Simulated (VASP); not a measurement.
# BiSb4 (P6/mmm) in VASP: further runs, part 2 of 2

VASP 6.6.1. The steps go on from the part before.

## 3. Relaxation of cell and atoms, PBE

This run uses another cell than the first one, of 34.98 Å³/atom.

INCAR

```
  ALGO = Normal
  EDIFF = 1E-7
  EDIFFG = -0.08
  ENCUT = 500
  GGA = PE
  GGA_COMPAT = False
  IBRION = 2
  ISIF = 3
  ISMEAR = 0
  LASPH = True
  LCHARG = False
  LREAL = False
  LWAVE = False
  NELM = 120
  NELMIN = 4
  NSW = 36
  PREC = Accurate
  SIGMA = 0.2
```

KPOINTS

```
k-points
0
Gamma
  3 3 3
```

POSCAR

```
BiSb4
1.0
    5.7810715900      0.0000000000      0.0000000000
   -2.8905358000      5.0065548600      0.0000000000
    0.0000000000      0.0000000000      6.0432404600
Sb Bi
4 1
Direct
    0.3333333300      0.6666666700      0.7391518300
    0.6666666700      0.3333333300      0.7391518300
    0.6666666700      0.3333333300      0.2608481700
    0.3333333300      0.6666666700      0.2608481700
    0.0000000000      0.0000000000      0.0000000000
```

Potentials or basis: VASP PAW PBE potentials, release 64 (Sb, Bi_d).

The run is started by

```console
cat potpaw_PBE.64/Sb/POTCAR potpaw_PBE.64/Bi_d/POTCAR > POTCAR
mpirun -np 1 vasp_std > vasp.out
```

OUTCAR:

```text
EDIFF = 1E-7
   EDIFFG = -0.08
   ENCUT = 500
   GGA = PE
   IBRION = 2
   ISIF = 3
   ISMEAR = 0
   LASPH = True
   LREAL = False
   NELM = 120
   NELMIN = 4
   NSW = 36
   PREC = Accurate

 ion  position               nearest neighbor table
   1  0.333  0.667  0.739-   4 2.89   4 3.15   2 3.34   2 3.34   2 3.34   5 3.69   5 3.69   5 3.69

   2  0.667  0.333  0.739-   3 2.89   3 3.15   1 3.34   1 3.34   1 3.34   5 3.69   5 3.69   5 3.69

   3  0.667  0.333  0.261-   2 2.89   2 3.15   4 3.34   4 3.34   4 3.34   5 3.69   5 3.69   5 3.69

   4  0.333  0.667  0.261-   1 2.89   1 3.15   3 3.34   3 3.34   3 3.34   5 3.69   5 3.69   5 3.69

   5  0.000  0.000  0.000-   1 3.69   2 3.69   3 3.69   4 3.69   2 3.69   3 3.69   1 3.69   4 3.69
                             2 3.69   3 3.69   1 3.69   4 3.69

  LATTYP: Found a hexagonal cell.
 ALAT       =     5.7810715900
 C/A-ratio  =     1.0453495284

  Lattice vectors:

 A1 = (   5.7810715900,   0.0000000000,   0.0000000000)
 A2 = (  -2.8905358000,   5.0065548600,   0.0000000000)
 A3 = (   0.0000000000,   0.0000000000,   6.0432404600)

Analysis of symmetry for initial positions (statically):
=====================================================================
 Subroutine PRICEL returns:
 Original cell was already a primitive cell.

 Routine SETGRP: Setting up the symmetry group for a
 hexagonal supercell.

 Subroutine GETGRP returns: Found 24 space group operations
 (whereof 24 operations were pure point group operations)
 out of a pool of 24 trial point group operations.

The static configuration has the point symmetry D_6h.

Analysis of symmetry for dynamics (positions and initial velocities):
=====================================================================
 Subroutine PRICEL returns:
 Original cell was already a primitive cell.

 Routine SETGRP: Setting up the symmetry group for a
 hexagonal supercell.

 Subroutine GETGRP returns: Found 24 space group operations
 (whereof 24 operations were pure point group operations)
 out of a pool of 24 trial point group operations.

The dynamic configuration has the point symmetry D_6h.

 Subroutine INISYM returns: Found 24 space group operations
 (whereof 24 operations are pure point group operations),
 and found     1 'primitive' translations

----------------------------------------------------------------------------------------

                                     Primitive cell

  volume of cell :     174.9110

  direct lattice vectors                    reciprocal lattice vectors
     5.781071590  0.000000000  0.000000000     0.172978311  0.099869075  0.000000000
    -2.890535800  5.006554860  0.000000000     0.000000000  0.199738149  0.000000000
     0.000000000  0.000000000  6.043240460     0.000000000  0.000000000  0.165474137

  length of vectors
     5.781071590  5.781071594  6.043240460     0.199738149  0.199738149  0.165474137

  position of ions in fractional coordinates (direct lattice)
     0.333333330  0.666666670  0.739151830
     0.666666670  0.333333330  0.739151830
     0.666666670  0.333333330  0.260848170
     0.333333330  0.666666670  0.260848170
     0.000000000  0.000000000  0.000000000

  ion indices of the primitive-cell ions
   primitive index   ion index
                 1           1
                 2           2
                 3           3
                 4           4
                 5           5

----------------------------------------------------------------------------------------

 KPOINTS: k-points

Automatic generation of k-mesh.
 Grid dimensions read from file:
 generate k-points for:    3    3    3

 Generating k-lattice:

  Cartesian coordinates                     Fractional coordinates (reciprocal lattice)
     0.057659437  0.033289692  0.000000000     0.333333333  0.000000000  0.000000000
     0.000000000  0.066579383  0.000000000     0.000000000  0.333333333  0.000000000
     0.000000000  0.000000000  0.055158046     0.000000000  0.000000000  0.333333333

  Length of vectors
     0.066579383  0.066579383  0.055158046

  Shift w.r.t. Gamma in fractional coordinates (k-lattice)
     0.000000000  0.000000000  0.000000000

 Subroutine IBZKPT returns following result:
 ===========================================

 Found      6 irreducible k-points:

 Following reciprocal coordinates:
            Coordinates               Weight
  0.000000  0.000000  0.000000      1.000000
  0.333333  0.000000  0.000000      6.000000
  0.333333  0.333333  0.000000      2.000000
  0.000000  0.000000  0.333333      2.000000
  0.333333  0.000000  0.333333     12.000000
  0.333333  0.333333  0.333333      4.000000
   k-points           NKPTS =      6   k-points in BZ     NKDIM =      6   number of bands    NBANDS=     21
   number of dos      NEDOS =    301   number of ions     NIONS =      5
   total plane-waves  NPLWV =  84672
   dimension x,y,z NGX =    42 NGY =   42 NGZ =   48
   dimension x,y,z NGXF=    84 NGYF=   84 NGZF=   96
   ions per type =               4   1
   NGX,Y,Z   is equivalent  to a cutoff of  12.08, 12.08, 13.20 a.u.
   NGXF,Y,Z  is equivalent  to a cutoff of  24.16, 24.16, 26.41 a.u.
 SYSTEM =  unknown system
   PREC   = accura    normal or accurate (medium, high low for compatibility)
   ISTART =      0    job   : 0-new  1-cont  2-samecut
   ICHARG =      2    charge: 1-file 2-atom 10-const
   ISPIN  =      1    spin polarized calculation?
   LNONCOLLINEAR =      F non collinear calculations
   LSORBIT =      F    spin-orbit coupling
   LASPH  =      T    aspherical Exc in radial PAW
   ENCUT  =  500.0 eV  36.75 Ry    6.06 a.u.  10.54 10.54 11.02*2*pi/ulx,y,z
   NELM   =    120;   NELMIN=  4; NELMDL= -5     # of ELM steps
   EDIFF  = 0.1E-06   stopping-criterion for ELM
   LREAL  =      F    real-space projection
   EDIFFG = -.8E-01   stopping-criterion for IOM
   NSW    =     36    number of steps for IOM
   IBRION =      2    ionic relax: 0-MD 1-quasi-New 2-CG
   NFREE  =      1    steps in history (QN), initial steepest desc. (CG)
   ISIF   =      3    stress and relaxation
   ISYM   =      2    0-nonsym 1-usesym 2-fastsym
   POTIM  = 0.5000    time-step for ionic-motion
   TEBEG  =    0.0;   TEEND  =   0.0 temperature during run
   PSTRESS=    0.0 pullay stress
   NELECT =      35.0000    total number of electrons
   NUPDOWN=      -1.0000    fix difference up-down
   EMIN   =  10.00;   EMAX   =-10.00  energy-range for DOS
   EFERMI =   0.00;   METHOD = LEGACY
   ISMEAR =     0;   SIGMA  =   0.20  broadening in eV -4-tet -1-fermi 0-gaus
   EFERMI_NEDOS =   21; number of points for ismear=-14 and -15
   IALGO  =     38    algorithm
   IMIX   =      4    mixing-type and parameters
     AMIX     =   0.40;   BMIX     =  1.00
     AMIX_MAG =   1.60;   BMIX_MAG =  1.00
  volume/ion in A,a.u.               =      34.98       236.07
  Fermi-wavevector in a.u.,A,eV,Ry     =   0.957543  1.809495 12.475036  0.916889
  Thomas-Fermi vector in A             =   2.086571
   LORBIT       =      0    0 simple, 1 ext, 2 COOP (PROOUT), +10 PAW based schemes
   GGA     = PE    functional components
   LHFCALC =     F    Hartree Fock is set to
   AEXX    =    0.0000 exact exchange contribution
   IVDW    =     0    specifies the selected vdW correction
   LEPSILON=     F    determine dielectric tensor
   LRPA    =     F    only Hartree local field effects (RPA)
 conjugate gradient relaxation of ions
 non-spin polarized calculation
 Gauss-broadening in eV      SIGMA  =   0.20
  energy-cutoff  :      500.00
  volume of cell :      174.91
 maximum number of plane-waves:      4470
 NGX is ok and might be reduce to    42
   NGX = 21   NGY = 21   NGZ = 23

--------------------------------------- Ionic step        1  -------------------------------------------

 number of electron      35.0000014 magnetization

 Free energy of the ion-electron system (eV)
  ---------------------------------------------------
  ext. energy  EPLUGINS =         0.00000000
  ---------------------------------------------------
  free energy    TOTEN  =       -19.10477322 eV

  energy without entropy =      -19.00160167  energy(sigma->0) =      -19.05318745

------------------------ aborting loop because EDIFF is reached ----------------------------------------

  FORCE on cell =-STRESS in cart. coord.  units (eV):
  Direction    XX          YY          ZZ          XY          YZ          ZX
  --------------------------------------------------------------------------------------
  -------------------------------------------------------------------------------------
  Total       -5.1605110     -5.1605110      1.8918939      0.0000000      0.0000000      0.0000000
  in kB      -47.2700529    -47.2700530     17.3296646      0.0000000      0.0000000      0.0000000
  external PRESSURE =     -25.7368138 kB  Pullay stress =       0.0000000 kB
[... 258 lines left out ...]
  energy  without entropy=      -19.3515641535  energy(sigma->0) =      -19.39754518

--------------------------------------- Ionic step        8  -------------------------------------------

 number of electron      35.0000005 magnetization

 Free energy of the ion-electron system (eV)
  ---------------------------------------------------
  ext. energy  EPLUGINS =         0.00000000
  ---------------------------------------------------
  free energy    TOTEN  =       -19.44829574 eV

  energy without entropy =      -19.36101761  energy(sigma->0) =      -19.40465667

 E-fermi :   6.7011     XC(G=0):  -9.3327

 val. band max:        6.6661785222   @ k =   0.3333   0.3333   0.3333
 cond. band min:       6.9977319431   @ k =   0.3333   0.0000   0.0000
 fundamental gap:      0.3315534209
 Fermi energy:         6.7011180507

 k-point     1 :       0.0000    0.0000    0.0000
  band No.  band energies     occupation
      1     -16.2751      2.00000
      2     -16.2733      2.00000
      3     -16.2733      2.00000
      4     -16.2721      2.00000
      5     -16.2721      2.00000
      6      -6.0560      2.00000
[... 165 lines left out ...]
  FREE ENERGIE OF THE ION-ELECTRON SYSTEM (eV)
  ---------------------------------------------------
  free  energy   TOTEN  =       -19.4482957413 eV

  energy  without entropy=      -19.3610176071  energy(sigma->0) =      -19.40465667

 reached required accuracy - stopping structural energy minimisation
```

Run time: 2.4 min. Hardware: 1 thread of Intel Xeon 8481C, shared host; peak memory 0.29 GiB.

Results:

| Property | Result |
| --- | --- |
| Free energy | -19.4483 eV |
| Relaxed volume | 32.26 Å³/atom |
| Relaxed cell | a = 5.508 Å, b = 5.508 Å, c = 6.138 Å, α = 90.00°, β = 90.00°, γ = 120.00° |
| Space group after relaxing (to 0.1 Å) | P6/mmm (No. 191) |
| Energy gained by relaxing | 68.7 meV/atom |
| Ionic steps | 8 |
| Pressure after relaxing | 0.1 GPa |
| Largest force after relaxing | 0.021 eV/Å |
| Band gap on the k mesh | zero (an odd number of electrons rules out a gap without spin polarisation) |

Forces in eV/Å, atoms in the order of the input:
```
Sb   0.000  0.000 -0.021
Sb   0.000  0.000 -0.021
Sb   0.000  0.000  0.021
Sb   0.000  0.000  0.021
Bi   0.000  0.000  0.000
```

The path:
```csv
step,energy change (eV),largest force (eV/Å),pressure (GPa),volume (Å³)
1,0.0000,0.3933,-2.57,174.91
2,-0.3026,0.2346,0.20,160.81
3,-0.3027,0.2370,0.14,161.03
4,-0.3130,0.1952,-0.04,161.40
5,-0.3325,0.1111,-0.44,162.51
6,-0.3293,0.1213,-0.60,164.74
7,-0.3388,0.0549,-0.61,163.34
8,-0.3435,0.0205,0.11,161.28
```

Final structure:
```
Sb Bi
1.0
     5.50845    0.00000    0.00000
    -2.75423    4.77046    0.00000
     0.00000    0.00000    6.13757
Sb Bi
4 1
Direct
  0.33333 0.66667 0.75625
  0.66667 0.33333 0.75625
  0.66667 0.33333 0.24375
  0.33333 0.66667 0.24375
  0.00000 0.00000 0.00000
```

Levels at points of the mesh, in eV from the Fermi level:
```
           k point  band 16  band 17  band 18  band 19  band 20  band 21
(0.00, 0.00, 0.00)    -2.53    -1.69    -1.69    -0.12     1.38     1.38
```

Caveat: the k points lie up to 0.44 Å⁻¹ apart in the final cell, too coarse for converged energies and pressures of a metal; the highest band is partly filled, so the run has too few bands; spin-orbit coupling is left out, which moves the levels of the heavy elements; an odd number of electrons without spin polarisation forces a metal; a magnetic or distorted state may lie lower.

The gap in the log of VASP goes by the Fermi energy; the results here count the filled bands.